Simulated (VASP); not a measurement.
# CsLiCr2Te2S3 (Cmm2) in VASP: relaxation of cell and atoms with PBE

Aim: the relaxation of cell and atoms of CsLiCr2Te2S3 with PBE.

Program: VASP 6.6.1. These are calculated values, not measurements. Logs are shortened: lines on timing, memory, paths and dates and some standing lists are left out, and cuts for length are marked.

**1. The crystal as given**

It takes space group Cmm2 (No. 35, orthorhombic). Conventional cell: a = 5.626 Å, b = 9.697 Å, c = 8.482 Å, α = 90.00°, β = 90.00°, γ = 90.00°. Cs (site symmetry mm2) has 7 S at 3.47 to 3.69 Å as nearest neighbours. Around Li (site symmetry mm2) lie 2 S at 2.38 Å. Cr (site symmetry 2) has 2 S at 2.24 Å as nearest neighbours. Around Te (site symmetry m) lie 2 Cr at 2.73 Å and 1 Li at 2.87 Å and 2 Te at 3.02 Å. Around S (site symmetry m) lie 2 Cr at 2.24 Å and 1 Li at 2.38 Å. S (site symmetry mm2) has 4 Cr at 2.81 Å and 2 Li at 2.82 Å as nearest neighbours.

The cell was built by a generator and needn't be a form met in nature.

**2. Relaxation of cell and atoms, PBE**

INCAR reads:

```
SYSTEM = CsLiCr2Te2S3
PREC = Accurate ; ENCUT = 520
EDIFF = 1E-6 ; ISMEAR = 0
SIGMA = 0.1 ; LREAL = .FALSE.
LASPH = .TRUE. ; NELM = 120
ALGO = Normal ; ISIF = 3
LWAVE = .FALSE. ; LCHARG = .FALSE.
GGA = PE ; IBRION = 2
NSW = 70 ; EDIFFG = -0.01
KPAR = 4
```

KPOINTS reads:

```
regular mesh
0
G
  6 6 4
  0 0 0
```

POSCAR reads:

```
CsLiCr2Te2S3
1.0
    2.8128700000     -4.8486500000      0.0000000000
    2.8128700000      4.8486500000      0.0000000000
    0.0000000000      0.0000000000      8.4815400000
Cs Li Cr Te S
1 1 2 2 3
Direct
    0.0000020000      0.0000020000      0.0849960000
    0.5000000000      0.5000000000      0.4810360000
    0.5000000000      0.0000010000      0.4696970000
    0.0000000000      0.5000010000      0.4696970000
    0.3071560000      0.6928440000      0.7371220000
    0.6928440000      0.3071560000      0.7371220000
    0.6742240000      0.3257760000      0.2830490000
    0.3257760000      0.6742240000      0.2830490000
    0.0000000000      0.0000000000      0.4945670000
```

Potentials or basis: VASP PAW PBE potentials, release 64 (Cs_sv, Li_sv, Cr_pv, Te, S).

The run is started by

```console
> cat potpaw_PBE.64/Cs_sv/POTCAR potpaw_PBE.64/Li_sv/POTCAR potpaw_PBE.64/Cr_pv/POTCAR potpaw_PBE.64/Te/POTCAR potpaw_PBE.64/S/POTCAR > POTCAR
> mpirun -np 4 vasp_std > vasp.out
```

OUTCAR:

```text
SYSTEM = CsLiCr2Te2S3
   PREC = Accurate
   ENCUT = 520
   EDIFF = 1E-6
   ISMEAR = 0
   LREAL = .FALSE.
   LASPH = .TRUE.
   NELM = 120
   ISIF = 3
   GGA = PE
   IBRION = 2
   NSW = 70
   EDIFFG = -0.01

 ion  position               nearest neighbor table
   1  0.000  0.000  0.085-
   2  0.500  0.500  0.481-   7 2.38   8 2.38   3 2.80   4 2.80   4 2.80   3 2.80   6 2.87   5 2.87

   3  0.500  0.000  0.470-   7 2.24   8 2.24   6 2.73   5 2.73   2 2.80   2 2.80   9 2.81   9 2.81
                             4 2.81   4 2.81
   4  0.000  0.500  0.470-   8 2.24   7 2.24   5 2.73   6 2.73   2 2.80   2 2.80   9 2.81   9 2.81
                             3 2.81   3 2.81
   5  0.307  0.693  0.737-   4 2.73   3 2.73   2 2.87   6 3.02   6 3.02
   6  0.693  0.307  0.737-   3 2.73   4 2.73   2 2.87   5 3.02   5 3.02
   7  0.674  0.326  0.283-   3 2.24   4 2.24   2 2.38
   8  0.326  0.674  0.283-   4 2.24   3 2.24   2 2.38
   9  0.000  0.000  0.495-   4 2.81   3 2.81   3 2.81   4 2.81

  LATTYP: Found a base centered orthorhombic cell.
 ALAT       =     5.6257400000
 B/A-ratio  =     1.7237376772
 C/A-ratio  =     1.5076309961

  Lattice vectors:

 A1 = (   2.8128700000,  -4.8486500000,   0.0000000000)
 A2 = (   2.8128700000,   4.8486500000,   0.0000000000)
 A3 = (   0.0000000000,   0.0000000000,   8.4815400000)

Analysis of symmetry for initial positions (statically):
=====================================================================
 Subroutine PRICEL returns:
 Original cell was already a primitive cell.

 Routine SETGRP: Setting up the symmetry group for a
 base centered orthorhombic supercell.

 Subroutine GETGRP returns: Found  4 space group operations
 (whereof  4 operations were pure point group operations)
 out of a pool of  8 trial point group operations.

The static configuration has the point symmetry C_2v.

Analysis of symmetry for dynamics (positions and initial velocities):
=====================================================================
 Subroutine PRICEL returns:
 Original cell was already a primitive cell.

 Routine SETGRP: Setting up the symmetry group for a
 base centered orthorhombic supercell.

 Subroutine GETGRP returns: Found  4 space group operations
 (whereof  4 operations were pure point group operations)
 out of a pool of  8 trial point group operations.

The dynamic configuration has the point symmetry C_2v.

 Subroutine INISYM returns: Found  4 space group operations
 (whereof  4 operations are pure point group operations),
 and found     1 'primitive' translations

----------------------------------------------------------------------------------------

                                     Primitive cell

  volume of cell :     231.3530

  direct lattice vectors                    reciprocal lattice vectors
     2.812870000 -4.848650000  0.000000000     0.177754393 -0.103121487  0.000000000
     2.812870000  4.848650000  0.000000000     0.177754393  0.103121487  0.000000000
     0.000000000  0.000000000  8.481540000     0.000000000  0.000000000  0.117903117

  length of vectors
     5.605501267  5.605501267  8.481540000     0.205501011  0.205501011  0.117903117

  position of ions in fractional coordinates (direct lattice)
     0.000002000  0.000002000  0.084996000
     0.500000000  0.500000000  0.481036000
     0.500000000  0.000001000  0.469697000
     0.000000000  0.500001000  0.469697000
     0.307156000  0.692844000  0.737122000
     0.692844000  0.307156000  0.737122000
     0.674224000  0.325776000  0.283049000
     0.325776000  0.674224000  0.283049000
     0.000000000  0.000000000  0.494567000

  ion indices of the primitive-cell ions
   primitive index   ion index
                 1           1
                 2           2
                 3           3
                 4           4
                 5           5
                 6           6
                 7           7
                 8           8
                 9           9

----------------------------------------------------------------------------------------

 KPOINTS: regular mesh

Automatic generation of k-mesh.
 Grid dimensions read from file:
 generate k-points for:    6    6    4

 Generating k-lattice:

  Cartesian coordinates                     Fractional coordinates (reciprocal lattice)
     0.029625732 -0.017186915  0.000000000     0.166666667  0.000000000  0.000000000
     0.029625732  0.017186915  0.000000000     0.000000000  0.166666667  0.000000000
     0.000000000  0.000000000  0.029475779     0.000000000  0.000000000  0.250000000

  Length of vectors
     0.034250168  0.034250168  0.029475779

  Shift w.r.t. Gamma in fractional coordinates (k-lattice)
     0.000000000  0.000000000  0.000000000

 Subroutine IBZKPT returns following result:
 ===========================================

 Found     39 irreducible k-points:

 Following reciprocal coordinates:
            Coordinates               Weight
  0.000000  0.000000  0.000000      1.000000
  0.166667 -0.000000  0.000000      4.000000
  0.333333  0.000000  0.000000      4.000000
  0.500000  0.000000  0.000000      2.000000
  0.166667  0.166667  0.000000      2.000000
  0.333333  0.166667  0.000000      4.000000
[... 16 lines left out ...]
  0.333333  0.333333  0.250000      4.000000
  0.500000  0.333333  0.250000      8.000000
 [... further k-points ...]
   k-points           NKPTS =     39   k-points in BZ     NKDIM =     39   number of bands    NBANDS=     39
   number of dos      NEDOS =    301   number of ions     NIONS =      9
   total plane-waves  NPLWV = 112896
   dimension x,y,z NGX =    42 NGY =   42 NGZ =   64
   dimension x,y,z NGXF=    84 NGYF=   84 NGZF=  128
   ions per type =               1   1   2   2   3
   NGX,Y,Z   is equivalent  to a cutoff of  12.46, 12.46, 12.54 a.u.
   NGXF,Y,Z  is equivalent  to a cutoff of  24.91, 24.91, 25.09 a.u.
 SYSTEM =  CsLiCr2Te2S3
   PREC   = accura    normal or accurate (medium, high low for compatibility)
   ISTART =      0    job   : 0-new  1-cont  2-samecut
   ICHARG =      2    charge: 1-file 2-atom 10-const
   ISPIN  =      1    spin polarized calculation?
   LNONCOLLINEAR =      F non collinear calculations
   LSORBIT =      F    spin-orbit coupling
   LASPH  =      T    aspherical Exc in radial PAW
   ENCUT  =  520.0 eV  38.22 Ry    6.18 a.u.  10.42 10.42 15.77*2*pi/ulx,y,z
   NELM   =    120;   NELMIN=  2; NELMDL= -5     # of ELM steps
   EDIFF  = 0.1E-05   stopping-criterion for ELM
   LREAL  =      F    real-space projection
   EDIFFG = -.1E-01   stopping-criterion for IOM
   NSW    =     70    number of steps for IOM
   IBRION =      2    ionic relax: 0-MD 1-quasi-New 2-CG
   NFREE  =      1    steps in history (QN), initial steepest desc. (CG)
   ISIF   =      3    stress and relaxation
   ISYM   =      2    0-nonsym 1-usesym 2-fastsym
   POTIM  = 0.5000    time-step for ionic-motion
   TEBEG  =    0.0;   TEEND  =   0.0 temperature during run
   PSTRESS=    0.0 pullay stress
   NELECT =      66.0000    total number of electrons
   NUPDOWN=      -1.0000    fix difference up-down
   EMIN   =  10.00;   EMAX   =-10.00  energy-range for DOS
   EFERMI =   0.00;   METHOD = LEGACY
   ISMEAR =     0;   SIGMA  =   0.10  broadening in eV -4-tet -1-fermi 0-gaus
   EFERMI_NEDOS =   21; number of points for ismear=-14 and -15
   IALGO  =     38    algorithm
   IMIX   =      4    mixing-type and parameters
     AMIX     =   0.40;   BMIX     =  1.00
     AMIX_MAG =   1.60;   BMIX_MAG =  1.00
  volume/ion in A,a.u.               =      25.71       173.47
  Fermi-wavevector in a.u.,A,eV,Ry     =   1.077700  2.036557 15.802303  1.161437
  Thomas-Fermi vector in A             =   2.213618
   LORBIT       =      0    0 simple, 1 ext, 2 COOP (PROOUT), +10 PAW based schemes
   GGA     = PE    functional components
   LHFCALC =     F    Hartree Fock is set to
   AEXX    =    0.0000 exact exchange contribution
   IVDW    =     0    specifies the selected vdW correction
   LEPSILON=     F    determine dielectric tensor
   LRPA    =     F    only Hartree local field effects (RPA)
 conjugate gradient relaxation of ions
 non-spin polarized calculation
 Gauss-broadening in eV      SIGMA  =   0.10
  energy-cutoff  :      520.00
  volume of cell :      231.35
 maximum number of plane-waves:      6268
 NGX is ok and might be reduce to    42
   NGX = 21   NGY = 21   NGZ = 31

--------------------------------------- Ionic step        1  -------------------------------------------

 number of electron      66.0000032 magnetization

 Free energy of the ion-electron system (eV)
  ---------------------------------------------------
  ext. energy  EPLUGINS =         0.00000000
  ---------------------------------------------------
  free energy    TOTEN  =       -44.18719027 eV

  energy without entropy =      -44.11307833  energy(sigma->0) =      -44.15013430

------------------------ aborting loop because EDIFF is reached ----------------------------------------

  FORCE on cell =-STRESS in cart. coord.  units (eV):
  Direction    XX          YY          ZZ          XY          YZ          ZX
  --------------------------------------------------------------------------------------
  -------------------------------------------------------------------------------------
  Total       -3.2012237     -2.8436193     -2.4992645      0.0000000      0.0000000      0.0000000
  in kB      -22.1692700    -19.6927710    -17.3080285      0.0000000      0.0000000      0.0000000
  external PRESSURE =     -19.7233565 kB  Pullay stress =       0.0000000 kB
[... 110 lines left out ...]
  FREE ENERGIE OF THE ION-ELECTRON SYSTEM (eV)
  ---------------------------------------------------
  free  energy   TOTEN  =       -44.2660578029 eV

  energy  without entropy=      -44.2051409124  energy(sigma->0) =      -44.23559936

[... ionic steps 4 to 19 ...]

--------------------------------------- Ionic step       20  -------------------------------------------

 number of electron      66.0000000 magnetization

------------------------ aborting loop because EDIFF is reached ----------------------------------------

  FORCE on cell =-STRESS in cart. coord.  units (eV):
  Direction    XX          YY          ZZ          XY          YZ          ZX
  --------------------------------------------------------------------------------------
  -------------------------------------------------------------------------------------
  Total        0.1011505      0.0438086      0.1075562      0.0000000      0.0000000      0.0000000
  in kB        0.7213030      0.3123990      0.7669826      0.0000000      0.0000000      0.0000000
  external PRESSURE =       0.6002282 kB  Pullay stress =       0.0000000 kB
[... 71 lines left out ...]
  energy  without entropy=      -44.2486016512  energy(sigma->0) =      -44.27428594

--------------------------------------- Ionic step       22  -------------------------------------------

 number of electron      66.0000000 magnetization

 Free energy of the ion-electron system (eV)
  ---------------------------------------------------
  ext. energy  EPLUGINS =         0.00000000
  ---------------------------------------------------
  free energy    TOTEN  =       -44.30000218 eV

  energy without entropy =      -44.24856297  energy(sigma->0) =      -44.27428258

 E-fermi :   4.7009     XC(G=0):  -9.0342

 val. band max:        4.6858914708   @ k =   0.3333   0.3333   0.5000
 cond. band min:       4.7020343653   @ k =   0.1667  -0.0000   0.5000
 fundamental gap:      0.0161428945
 Fermi energy:         4.7008736995

 k-point     1 :       0.0000    0.0000    0.0000
  band No.  band energies     occupation
      1     -41.1669      2.00000
      2     -38.6885      2.00000
      3     -38.5574      2.00000
      4     -38.5432      2.00000
      5     -38.4697      2.00000
      6     -38.4582      2.00000
[... 997 lines left out ...]
     38       6.0667      0.00000
     39       6.6689      0.00000

 [... further k-points ...]

------------------------ aborting loop because EDIFF is reached ----------------------------------------

  FORCE on cell =-STRESS in cart. coord.  units (eV):
  Direction    XX          YY          ZZ          XY          YZ          ZX
  --------------------------------------------------------------------------------------
  -------------------------------------------------------------------------------------
  Total        0.0626476      0.0367387      0.0733325      0.0000000      0.0000000      0.0000000
  in kB        0.4465166      0.2618525      0.5226724      0.0000000      0.0000000      0.0000000
  external PRESSURE =       0.4103472 kB  Pullay stress =       0.0000000 kB
[... 24 lines left out ...]
  FREE ENERGIE OF THE ION-ELECTRON SYSTEM (eV)
  ---------------------------------------------------
  free  energy   TOTEN  =       -44.3000021806 eV

  energy  without entropy=      -44.2485629736  energy(sigma->0) =      -44.27428258

 reached required accuracy - stopping structural energy minimisation
```

Wall time 13 min (4 MPI ranks of Intel Xeon 6975P-C (Granite Rapids), shared host); peak memory 0.61 GiB.

These settings aren't checked as converged: the numbers below hold their error.

Results:

* Free energy: -44.3000 eV
* Relaxed volume: 24.98 Å³/atom
* Relaxed cell: a = 5.464 Å, b = 5.464 Å, c = 8.569 Å, α = 90.00°, β = 90.00°, γ = 118.52°
* Space group after relaxing (to 0.05 Å): Cmm2 (No. 35)
* Energy gained by relaxing: 12.5 meV/atom
* Ionic steps: 22
* Largest force after relaxing: 0.009 eV/Å
* Band gap on the k mesh: none (metal or under the smearing width)

Caveat: the cutoff is under 1.25 times the usual one of these potentials, so pressure, stress and relaxed cells hold a basis-set (Pulay) error; the run has no spin polarisation.
